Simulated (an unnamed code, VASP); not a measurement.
# In2Sb2H3 (InSb wire along [110], 16 atoms a period, H-terminated) in two plane-wave programs, part 2 of 2

Aim: how closely do two programs agree when they are given the same cell, functional and k mesh? The cell is taken from a series of runs on this material, whose earlier steps may have relaxed, scaled, displaced or heated it; both programs get it as it stands.

VASP 6.6.1 and the unnamed code.

So far: The starting structure; VASP: single point, r2SCAN.

### 3. The unnamed code: single point, r2SCAN

Level of this step: the unnamed code beside VASP: Kohn-Sham DFT, plane waves, r2SCAN (unnamed code).

The unnamed code runs on its PAW soft_1 files.

The same cell, functional, mesh and smearing now go to the unnamed code, which takes its cutoff from its data sets.

Input file input.yaml:

```yaml
crystal:
  lattice:
    - [20.441, 0.0, 0.0]
    - [0.0, 19.083, 0.0]
    - [0.0, 0.0, 4.7398616417]
  atoms:
    - { symbol: Sb, position: [0.37818692, 0.625184709, 0.0] }
    - { symbol: H, position: [0.410408075, 0.172434235, 0.0] }
    - { symbol: In, position: [0.455659707, 0.750222173, 0.0] }
    - { symbol: In, position: [0.456257937, 0.5, 0.0] }
    - { symbol: Sb, position: [0.699979853, 0.609437181, 0.0] }
    - { symbol: H, position: [0.739156258, 0.689179968, 0.0] }
    - { symbol: In, position: [0.80119215, 0.5, 0.0] }
    - { symbol: H, position: [0.17744908, 0.5, 0.233801271] }
    - { symbol: H, position: [0.835729981, 0.5, 0.334174722] }
    - { symbol: Sb, position: [0.234215331, 0.5, 0.5] }
    - { symbol: H, position: [0.242468096, 0.296350389, 0.5] }
    - { symbol: H, position: [0.242468096, 0.703649611, 0.5] }
    - { symbol: In, position: [0.299215969, 0.364401439, 0.5] }
    - { symbol: In, position: [0.299215969, 0.635598561, 0.5] }
    - { symbol: Sb, position: [0.534674793, 0.262730271, 0.5] }
    - { symbol: Sb, position: [0.534674793, 0.737269729, 0.5] }
    - { symbol: Sb, position: [0.536464293, 0.5, 0.5] }
    - { symbol: H, position: [0.58525823, 0.190918073, 0.5] }
    - { symbol: H, position: [0.58525823, 0.809081927, 0.5] }
    - { symbol: In, position: [0.620814136, 0.380195401, 0.5] }
    - { symbol: In, position: [0.620814136, 0.619804599, 0.5] }
    - { symbol: H, position: [0.835729981, 0.5, 0.665825278] }
    - { symbol: H, position: [0.17744908, 0.5, 0.766198729] }
    - { symbol: Sb, position: [0.37818692, 0.374815291, 0.0] }
    - { symbol: H, position: [0.410408075, 0.827565765, 0.0] }
    - { symbol: In, position: [0.455659707, 0.249777827, 0.0] }
    - { symbol: Sb, position: [0.699979853, 0.390562819, 0.0] }
    - { symbol: H, position: [0.739156258, 0.310820032, 0.0] }
kpoints:
  mp_grid: { grid: [1, 1, 13] }
  band_path: { path: ["Γ", Z], npoints: 90 }
scf:
  occupations: { method: fermi_dirac, width: 0.05 }
hamiltonian:
  xc: r2scan
  pseudopotentials: { kind: paw, paw: { folder: soft_1 } }
```

The run is started by

```
$ dft run input.yaml --threads 4 --pin off --max-ram 16384MiB --backend cpu --events-out ev --progress --plain --runs-dir out
```

Numbers of over 12 decimals in the logs are rounded to 6 here.

The program printed:

```text
Engine: dft, aarch64-unknown-linux-gnu
Pseudopotentials: kind: paw
Pseudopotential: Sb, paw, valence charge 15, recommended cutoff 500 eV (meta_gga), soft_1/Sb.paw
Pseudopotential: H, paw, valence charge 1, recommended cutoff 500 eV (meta_gga), soft_1/H.paw
Pseudopotential: In, paw, valence charge 13, recommended cutoff 500 eV (meta_gga), soft_1/In.paw
Functional definition: r2SCAN
  parameter k0 = 0.174
  parameter k1 = 0.065
  parameter a1 = 4.9479
  exchange = r2scan_x(k0 = k0, k1 = k1, a1 = a1)
  correlation = r2scan_c
Crystal: 28 atoms, lattice volume = 1848.904 Å³
Basis set: ecut = 500 eV, 46975 PW (Γ), exchange–correlation on 600×576×144 points (64 copies of the dense FFT grid, shifted against one another)
Bands: 146, of which v1, the nominal top of the filled ones, is band 118 counted from 1 (117 counted from 0)
Symmetry: 4 space group operations
Space group: Pmm2 (ITA 25), of the structure as read, at distance tolerance 1.2e-4 Å
k-points: 7 of 13
Non-local potential: Sb, projectors of the file, l = 0: 2, l = 1: 2, l = 2: 2, l = 3: 1
Non-local potential: H, projectors of the file, l = 0: 2, l = 1: 1
Non-local potential: In, projectors of the file, l = 0: 2, l = 1: 2, l = 2: 2, l = 3: 1
PAW form: soft (Blöchl's): semilocal exchange-correlation on the pseudo side does not see the compensation charge
PAW frozen core: Sb, regenerated for the run's functional (the file was generated under x = pbe(κ = 0.804, μ = 0.219515), c = pbe(β = 0.066725))
PAW frozen core: In, regenerated for the run's functional (the file was generated under x = pbe(κ = 0.804, μ = 0.219515), c = pbe(β = 0.066725))
PAW one-centre angular grid: Sb, 590 points (default); XC on 160 Gauss nodes
PAW one-centre angular grid: H, 302 points (default); XC on 160 Gauss nodes
PAW one-centre angular grid: In, 590 points (default); XC on 160 Gauss nodes
Initial density: superposition of atomic densities (neutral atoms: chi_scale 0, normalization atom)
Initial wavefunctions: pseudopotential atomic-orbital guess
Functional: x = r2scan, c = r2scan; τ floored in thin density (d = 2e-4 eV/Å³)
SCF iter   1: F=—  HF=-97079.242671 eV  |F-HF|=—  |Δ(HF+E_count)|=         —  Δρ=2.46e-2  dr2=1.24e1  dr2_τ=1.39e-1  ethr=3.10e-3  ⟨swp⟩=7.0  Hψ=4462  notcnv=0  defer=37
preconditioner: auto → Resta (q_TF=auto, 1.936 Å⁻¹)  ε∞=1.7  [insulator: Δε(μ)=1.378 eV  Ē_g=13.288 eV  σ=0.050 eV  W_gap=1.00  n_scr=244 (ndim 8)  ℏωp=10.8 eV  f_vac=0.579  D(μ)=0.00/eV (n_scr^D=0)  ε∞_Penn≈1.7  vacuum switching on, ρ_ref=1.3e-2 e/Å³]
SCF iter   2: F=—  HF=-97077.203951 eV  |F-HF|=—  |Δ(HF+E_count)|=    2.04e0  Δρ=1.04e-2  dr2=2.44e0  dr2_τ=2.24e-2  ethr=3.10e-3  ⟨swp⟩=3.0  Hψ=1469  notcnv=0  defer=145
SCF iter   3: F=—  HF=-97077.305436 eV  |F-HF|=—  |Δ(HF+E_count)|=   1.01e-1  Δρ=4.32e-3  dr2=1.55e0  dr2_τ=8.85e-3  ethr=1.03e-3  ⟨swp⟩=3.6  Hψ=1595  notcnv=0  defer=140
SCF iter   4: F=—  HF=-97077.090054 eV  |F-HF|=—  |Δ(HF+E_count)|=   2.15e-1  Δρ=1.44e-3  dr2=7.08e-2  dr2_τ=9.83e-4  ethr=6.57e-4  ⟨swp⟩=4.3  Hψ=1197  notcnv=0  defer=140
SCF iter   5: F=—  HF=-97077.104602 eV  |F-HF|=—  |Δ(HF+E_count)|=   1.45e-2  Δρ=4.94e-4  dr2=5.88e-3  dr2_τ=1.60e-4  ethr=3.00e-5  ⟨swp⟩=2.4  Hψ=1484  notcnv=0  defer=142
SCF iter   6: F=—  HF=-97077.107931 eV  |F-HF|=—  |Δ(HF+E_count)|=   3.33e-3  Δρ=2.15e-4  dr2=1.14e-3  dr2_τ=2.51e-5  ethr=2.49e-6  ⟨swp⟩=2.6  Hψ=1472  notcnv=0  defer=142
SCF iter   7: F=—  HF=-97077.108879 eV  |F-HF|=—  |Δ(HF+E_count)|=   9.47e-4  Δρ=8.17e-5  dr2=3.12e-4  dr2_τ=5.04e-6  ethr=4.84e-7  ⟨swp⟩=2.4  Hψ=1491  notcnv=0  defer=142
SCF iter   8: F=—  HF=-97077.109044 eV  |F-HF|=—  |Δ(HF+E_count)|=   1.65e-4  Δρ=2.49e-5  dr2=1.45e-5  dr2_τ=3.89e-7  ethr=1.32e-7  ⟨swp⟩=2.0  Hψ=1090  notcnv=0  defer=142
SCF iter   9: F=—  HF=-97077.109180 eV  |F-HF|=—  |Δ(HF+E_count)|=   1.37e-4  Δρ=8.58e-6  dr2=2.47e-6  dr2_τ=5.36e-8  ethr=6.15e-9  ⟨swp⟩=2.3  Hψ=1752  notcnv=0  defer=142
SCF iter  10: F=—  HF=-97077.109184 eV  |F-HF|=—  |Δ(HF+E_count)|=   4.21e-6  Δρ=3.10e-6  dr2=7.84e-7  dr2_τ=7.21e-9  ethr=1.04e-9  ⟨swp⟩=3.0  Hψ=1821  notcnv=0  defer=142
SCF iter  11: F=—  HF=-97077.109185 eV  |F-HF|=—  |Δ(HF+E_count)|=   1.88e-7  Δρ=1.50e-6  dr2=1.50e-7  dr2_τ=1.38e-9  ethr=3.32e-10  ⟨swp⟩=2.0  Hψ=1084  notcnv=0  defer=142
SCF iter  12: F=-97077.109185 eV  HF=-97077.109185 eV  |F-HF|=1.80e-8  |Δ(HF+E_count)|=   9.93e-8  Δρ=6.23e-7  dr2=1.13e-8  dr2_τ=2.30e-10  ethr=4.24e-11  ⟨swp⟩=16.1  Hψ=4360  notcnv=0
SCF 1 converged in 12 iterations: F = -97077.109185 eV  dr2 = 1.13e-8
  greatest PAW one-centre occupation: 0.994 electrons in one spin orbital (limit 2), on the Sb atom at site 4 (counted from 0), in its partial waves of l = 2
NSCF: frozen V_eff on 91 k-points
WARN: pass on a band path, mesh or list of k-points: the 91 k-points are solved 32 at a time at the most, because the 14.40 GiB of host memory that the pass is priced against does not hold them all with the solver's workspace as planned. The pass can take longer, above all where fewer k-points are solved at a time than the run has threads. As a rule a larger memory budget leaves room for more at once. The budget is what a run with no `--max-ram-frac` typed is planned for, 0.8 of the host's memory or its container's limit. More memory there lifts it, and so does a share over 0.88 that is typed (of such a share the budget is ten elevenths): [rest of the remark cut]
SCF converged after 12 iterations
Free energy (F): -97077.109185 eV
Harris-Foulkes:  -97077.109185 eV  (|F-HF|=1.80e-8)
Internal energy: -97077.109185 eV  (E = F + TS)
E sigma→0 (E₀):  -97077.109185 eV
Entropy (-TS):   -0.000000 eV (-0.000 meV/atom)
Fermi energy:    -0.741646 eV
--- Per-component energies (eV) ---
  E_band       = -4144.923161
  E_kinetic    = 3189.863295
  E_local      = -109934.772234  (includes V_loc(G=0)·N_el)
  E_nonlocal   = 5754.860217
  E_hartree    = 51842.420141
  E_xc         = -1866.688904
  E_vxc        = -1646.546373  (∫ρ·V_xc dr)
  E_paw        = -70446.816426  (= ΣΔE_a)
  E_vpaw       = -5300.018541  (= ΣTr[D̂ρ^β])
  E_aug_tail   = -0.000998  (compensation charges beyond the density's cutoff)
  E_vtau       = 106.859392  (kinetic-family band-sum trace: ∫τ·v_τ [+ j·A + Jᵃ·Aᵃ] dr)
  E_ewald      = 24372.252872
  E_core_change = 11.772852  (= ΣΔE_core)
  E_smearing   = -0.000000  (= −TS)
  E_closure    = 0.000000  (closes the sum)
  Σ components = -97077.109185   (vs F -97077.109185, Δ=0.00e0)
--- Band table (eV; the first three rows and the last of 7) ---
  k-point 0: bands = [... 114 lower, -2.1113, -1.9485, -1.8070, -1.4737, -0.0055, 0.1137, 0.2192, 0.5378, ... 24 higher]
  k-point 1: bands = [... 114 lower, -2.1130, -1.9865, -1.9785, -1.7066, 0.3067, 0.3740, 0.4643, 0.7705, ... 24 higher]
  k-point 2: bands = [... 114 lower, -2.1972, -2.1940, -2.1358, -1.8710, 0.7316, 0.8700, 0.9444, 1.1810, ... 24 higher]
  k-point 6: bands = [... 114 lower, -2.7790, -2.6064, -2.5008, -2.4020, 0.6960, 0.7932, 1.0367, 1.1256, ... 24 higher]
```

Run time: 15 min. Hardware: 4 threads of Arm Neoverse V2, shared host; peak memory 12 GiB.

In the SCF lines HF is the Harris–Foulkes energy and dr2 the Hartree energy of the density residual, in eV; the loop may stop once dr2 is under the threshold and the program's other checks hold. Hψ counts applications of the Hamiltonian.

### 4. Side by side

Known differences besides the potentials themselves: VASP keeps PBE cores, the unnamed code makes them for the functional; the data sets hold 236 valence electrons in the unnamed code (on its PAW soft_1 files) and 156 in VASP; the cutoff is 500 eV in the unnamed code and 440 eV in VASP. Total energies have different zeros and are not compared.

The two programs side by side:

```tsv
quantity	unnamed code	VASP	difference
gap on the k mesh (eV)	1.468	1.464	+0.004
```

A gap on the mesh is an upper bound, since the band edges may lie between its points.

### 5. What came out

| Item | Value |
| --- | --- |
| difference in gap on the k mesh (single point, r2SCAN) | 0.0037 eV |

In words: The difference in gap on the k mesh is 0.0037 eV (single point, r2SCAN), within the 0.08 eV picked in this series as the mark of a large difference. The data sets hold unlike numbers of valence electrons (236 in the unnamed code and 156 in VASP), so part of the differences may come from the potentials. How closely two codes agree says nothing of how well the functional describes the real material.

[Lines on the potential files, build, host, timing and source positions are cut from VASP's logs without a mark.]

[Logs are printed without paths, hosts, clocks, repeated set-up lines and the standing remarks that a program may print on its own settings, such as how far it seeks lower states.]

[Hosts, paths, dates, database ids (printed as entryN), source tags and the programs' standing remarks are cut or masked in the printed files.]

[VASP runs that did not converge can be left out without a line of their own.]
